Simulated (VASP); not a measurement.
Calculation: PBEsol GGA, VASP's PBE PAW potentials (set 64) (plane waves; VASP).

The input files of a VASP run:

POSCAR:
```
Yb
1
   -0.0000000000     2.6390869097     2.6390869097
    2.6390869097    -0.0000000000     2.6390869097
    2.6390869097     2.6390869097     0.0000000000
Yb
1
Direct
  0.0000000000   1.0000000000   0.0000000000
```

**INCAR**
```
SYSTEM = Yb
PREC = Accurate; ENCUT = 520; LREAL = .FALSE.
LASPH = .TRUE.
EDIFF = 1E-7; NELM = 100; ALGO = Normal
LMAXMIX = 6
ISMEAR = -5
GGA = PS
ISIF = 2
LWAVE = .FALSE.; LCHARG = .TRUE.; LORBIT = 11
NEDOS = 601
```

KPOINTS:
```
kpoints
0
gamma
 10 10 10
0 0 0
```

POTCAR, in this order: Yb_2 (PBE.64 set). Program: vasp_std.

The 4f electrons are frozen in the core of the potential for divalent Yb, so the 4f levels are missing. Their shell is full and carries no moment.

Question: Estimate the energy per atom (σ→0).

Answer: 
| Item | Result |
|---|---|
| energy per atom (σ→0) | -1.748 eV/atom |

### OSZICAR
```
...
DAV:   5    -0.173462008822E+01   -0.13315E-07   -0.13316E-07  1008   0.274E-03    0.826E+00
DAV:   6    -0.174286996129E+01   -0.82499E-02   -0.91176E-04   912   0.280E-01    0.495E+00
DAV:   7    -0.174777329746E+01   -0.49033E-02   -0.22554E-03   968   0.438E-01    0.359E-02
DAV:   8    -0.174775529212E+01    0.18005E-04   -0.44855E-05   864   0.661E-02    0.190E-02
DAV:   9    -0.174775455404E+01    0.73809E-06   -0.75858E-06  1008   0.253E-02    0.300E-03
DAV:  10    -0.174775403547E+01    0.51857E-06   -0.14737E-06   808   0.972E-03    0.314E-03
DAV:  11    -0.174775407541E+01   -0.39939E-07   -0.10880E-07   648   0.283E-03
   1 F= -.17477541E+01 E0= -.17477541E+01  d E =0.000000E+00
```

The crystal is elemental Yb in the fcc structure. It was relaxed first, which changed the volume by -11 %.
